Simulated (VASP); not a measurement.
# B2Ru in VASP: notebook, part 3 of 3

VASP 6.6.1. The steps go on from the part before.

### 4 Single point, PBEsol (8.26 Å³/atom)

This run uses another cell than the first one, of 8.26 Å³/atom.

Input file INCAR:

```
SYSTEM = B2Ru
ALGO = Normal
EDIFF = 1E-6
ENCUT = 520
GGA = PS
ISIF = 2
ISMEAR = 0
LASPH = .True.
LCHARG = .True.
LELF = .True.
LREAL = .False.
LVHAR = .True.
LWAVE = .False.
NBANDS = 17
NELM = 80
PREC = Accurate
SIGMA = 0.05
```

Input file KPOINTS:

```
k-points
0
Gamma
  16 16 16
  0 0 0
```

Input file POSCAR:

```
B2Ru
1.0
   -1.3520409878      1.3520409878      3.3877497984
    1.3520409878     -1.3520409878      3.3877497984
    1.3520409878      1.3520409878     -3.3877497984
Ru B
1 2
Direct
    0.0000000000      0.0000000000      0.0000000000
    0.3232454185      0.3232454185      0.0000000000
    0.6767545815      0.6767545815      0.0000000000
```

Potentials or basis: VASP PAW PBE potentials, release 64 (Ru_pv, B).

The run is started by

```sh
> cat potpaw_PBE.64/Ru_pv/POTCAR potpaw_PBE.64/B/POTCAR > POTCAR
> mpirun -np 1 vasp_std > vasp.out
```

OUTCAR:

```text
SYSTEM = B2Ru
   EDIFF = 1E-6
   ENCUT = 520
   GGA = PS
   ISIF = 2
   ISMEAR = 0
   LASPH = .True.
   LREAL = .False.
   NELM = 80
   PREC = Accurate

 ion  position               nearest neighbor table
   1  0.000  0.000  0.000-   2 2.19   3 2.19   2 2.26   3 2.26   3 2.26   3 2.26   2 2.26   2 2.26
                             3 2.26   2 2.26
   2  0.323  0.323  0.000-   3 2.15   3 2.15   3 2.15   3 2.15   1 2.19   1 2.26   1 2.26   1 2.26
                             1 2.26
   3  0.677  0.677  0.000-   2 2.15   2 2.15   2 2.15   2 2.15   1 2.19   1 2.26   1 2.26   1 2.26
                             1 2.26

  LATTYP: Found a body centered tetragonal cell.
[... 672 lines left out ...]

 [... further k-points ...]
[... 5 lines left out ...]
  --------------------------------------------------------------------------------------
  -------------------------------------------------------------------------------------
  Total        1.1561325      1.1561325      1.1590531      0.0000000      0.0000000      0.0000000
  in kB       74.7768499     74.7768499     74.9657501      0.0000000      0.0000000      0.0000000
  external PRESSURE =      74.8398167 kB  Pullay stress =       0.0000000 kB

 VOLUME and BASIS-vectors are now :
 -----------------------------------------------------------------------------
  energy-cutoff  :      520.00
  volume of cell :       24.77
      direct lattice vectors                 reciprocal lattice vectors
    -1.352040988  1.352040988  3.387749798     0.000000000  0.369811274  0.147590593
     1.352040988 -1.352040988  3.387749798     0.369811274  0.000000000  0.147590593
     1.352040988  1.352040988 -3.387749798     0.369811274  0.369811274  0.000000000

 POSITION                                       TOTAL-FORCE (eV/Angst)
 -----------------------------------------------------------------------------------
      0.00000      0.00000      0.00000         0.000000      0.000000      0.000000
      0.00000      0.00000      2.19015        -0.000000     -0.000000     -0.000754
      0.00000      0.00000      4.58535         0.000000      0.000000      0.000754
 -----------------------------------------------------------------------------------
    total drift:                               -0.000000     -0.000000      0.000000

  FREE ENERGIE OF THE ION-ELECTRON SYSTEM (eV)
  ---------------------------------------------------
  free  energy   TOTEN  =       -24.1461442311 eV

  energy  without entropy=      -24.1457725573  energy(sigma->0) =      -24.14595839
```

stdout:

```text
POSCAR found type information on POSCAR RuB
 POSCAR found :  2 types and       3 ions
 scaLAPACK will be used
 -----------------------------------------------------------------------------
|                                                                             |
|                                                                             |
|     You enforced a specific xc type in the INCAR file but a different       |
|     I HOPE YOU KNOW WHAT YOU ARE DOING!                                     |
|                                                                             |
 -----------------------------------------------------------------------------

 LDA part: xc-table for (Slater+PW92), standard interpolation
 POSCAR, INCAR and KPOINTS ok, starting setup
 FFT: planning ... GRIDC
 FFT: planning ... GRID_SOFT
 FFT: planning ... GRID
 WAVECAR not read
 entering main loop
```

It took 3.4 min on 1 thread of Intel Xeon Platinum 8488C (Sapphire Rapids), shared host; peak memory 0.28 GiB.

What came out:

```
Free energy            : -24.1461 eV
Pressure               : 7.5 GPa
Band gap on the k mesh : zero (bands 10 and 11 overlap by 1.51 eV)
```

Caveat: the PAW data sets were made with another functional, which shifts forces and pressure a little.

### 5 Single point, PBEsol

This run uses another cell than the first one, of 8.43 Å³/atom.

Input file INCAR:

```
SYSTEM = B2Ru
PREC = Accurate ; ENCUT = 520
EDIFF = 1E-6 ; ISMEAR = 0
SIGMA = 0.05 ; LREAL = .False.
LASPH = .True. ; NELM = 80
ALGO = Normal ; ISIF = 2
LWAVE = .False. ; LCHARG = .False.
GGA = PS ; NBANDS = 17
```

Input file KPOINTS:

```
Automatic mesh
0
Gamma
  16 16 16
  0 0 0
```

Input file POSCAR:

```
B2Ru
1.0
   -1.3621455181      1.3621455181      3.4057907074
    1.3621455181     -1.3621455181      3.4057907074
    1.3621455181      1.3621455181     -3.4057907074
Ru B
1 2
Direct
    0.0000000000      0.0000000000      0.0000000000
    0.3236448641      0.3236448641      0.0000000000
    0.6763551359      0.6763551359      0.0000000000
```

The run is started by

```sh
> cat potpaw_PBE.64/Ru_pv/POTCAR potpaw_PBE.64/B/POTCAR > POTCAR
> mpirun -np 1 vasp_std > vasp.out
```

Run time: 2.3 min. Hardware: 1 thread of Intel Xeon Platinum 8488C (Sapphire Rapids), shared host; peak memory 0.28 GiB.

The run converged. Its results:

```
Free energy            : -24.1584 eV
Pressure               : 0.2 GPa
Band gap on the k mesh : zero (bands 10 and 11 overlap by 1.42 eV)
```

Forces in eV/Å, atoms in the order of the input:
```
Ru   0.000  0.000  0.000
B    0.000  0.000 -0.002
B    0.000  0.000  0.002
```

Levels at points of the mesh, in eV from the Fermi level:
| k point | band 7 | band 8 | band 9 | band 10 | band 11 | band 12 | band 13 | band 14 |
| --- | --- | --- | --- | --- | --- | --- | --- | --- |
| (0.00, 0.00, 0.00) | -3.49 | -3.49 | -1.78 | -0.18 | 5.27 | 5.79 | 5.79 | 6.39 |
| (0.50, 0.00, 0.00) | -4.08 | -3.78 | -3.32 | -1.09 | 1.89 | 4.56 | 6.17 | 7.06 |
| (0.50, 0.50, 0.00) | -4.64 | -4.24 | -2.61 | 1.22 | 1.55 | 3.83 | 3.93 | 4.20 |
| (0.50, 0.50, 0.50) | -2.99 | -1.47 | -1.47 | -0.12 | 0.48 | 0.48 | 4.91 | 9.15 |

Caveat: the PAW data sets were made with another functional, which shifts forces and pressure a little.

### 6 Single point, PBEsol (atom 2 (B) moved 0.08 Å along z)

Input file INCAR:

```
SYSTEM = B2Ru
PREC = Accurate
ENCUT = 520
EDIFF = 1E-7
ISMEAR = 0
SIGMA = 0.05
LREAL = .False.
LASPH = .True.
NELM = 100
ALGO = Normal
ISIF = 2
LWAVE = .False.
LCHARG = .False.
GGA = PS
NBANDS = 17
```

Input file KPOINTS:

```
regular mesh
0
Gamma
  16 16 16
  0 0 0
```

Edit POSCAR of step 5 so:

```diff
@@ -9,3 +9,3 @@
     0.0000000000      0.0000000000      0.0000000000
-    0.3236448641      0.3236448641      0.0000000000
+    0.3353895670      0.3353895670      0.0000000000
     0.6763551359      0.6763551359      0.0000000000
```

Potentials or basis: VASP PAW PBE potentials, release 64 (Ru_pv, B).

The run is started by

```sh
> cat potpaw_PBE.64/Ru_pv/POTCAR potpaw_PBE.64/B/POTCAR > POTCAR
> mpirun -np 1 vasp_std > vasp.out
```

It took 2.6 min on 1 thread of Intel Xeon Platinum 8488C (Sapphire Rapids), shared host; peak memory 0.28 GiB.

The run converged. Its results:

```
Free energy            : -24.1238 eV
Pressure               : 1.6 GPa
Largest force          : 0.845 eV/Å
Band gap on the k mesh : zero (bands 10 and 11 overlap by 0.87 eV)
```

Forces in eV/Å, atoms in the order of the input:
```
Ru   0.000  0.000  0.540
B    0.000  0.000 -0.845
B    0.000  0.000  0.305
```

Stress tensor (GPa, compression positive):
```
 3.11  0.00  0.00
 0.00  3.11  0.00
 0.00  0.00 -1.57
```

Levels at points of the mesh, in eV from the Fermi level:
```csv
k point,band 8,band 9,band 10,band 11,band 12,band 13
"(0.00, 0.00, 0.00)",-3.50,-1.69,-0.37,4.98,5.83,5.83
"(0.50, 0.00, 0.00)",-3.93,-3.61,-1.17,1.76,4.63,6.11
"(0.50, 0.50, 0.00)",-4.42,-2.53,0.76,1.40,3.67,4.12
"(0.50, 0.50, 0.50)",-1.63,-1.63,-0.32,0.58,0.58,5.04
```

Caveat: the cell differs from its parent crystal (atom 2 (B) moved 0.08 Å along z); the PAW data sets were made with another functional, which shifts forces and pressure a little.

### 7 Overview

```tsv
task	cell	cutoff (eV)	gap on the mesh (eV)	pressure (GPa)
relaxation of shape and atoms at fixed volume	relaxed from a = 3.961 Å, angles 139.2, 139.2, 59.1°, 3 atoms, atomic positions A	600	none	-12.4
single point	a = 3.867 Å, angles 139.4, 139.4, 58.8°, 3 atoms, atomic positions A	520	none	15.6
single point	a = 3.890 Å, angles 139.3, 139.3, 58.9°, 3 atoms, atomic positions A	520	none	7.5
single point	a = 3.913 Å, angles 139.3, 139.3, 59.0°, 3 atoms, atomic positions A	520	none	0.2
single point	a = 3.913 Å, angles 139.3, 139.3, 59.0°, 3 atoms, atomic positions B	520	none	1.6
```

Alike in all rows: level PBEsol; potentials or basis VASP PAW PBE potentials, release 64 (Ru_pv, B); no spin polarisation; k mesh 16 × 16 × 16; smearing gaussian 0.05 eV.

Caveats: the PAW data sets were made with another functional, which shifts forces and pressure a little.

Total energies depend on the potentials used, so only differences within one code and one set of settings carry meaning.
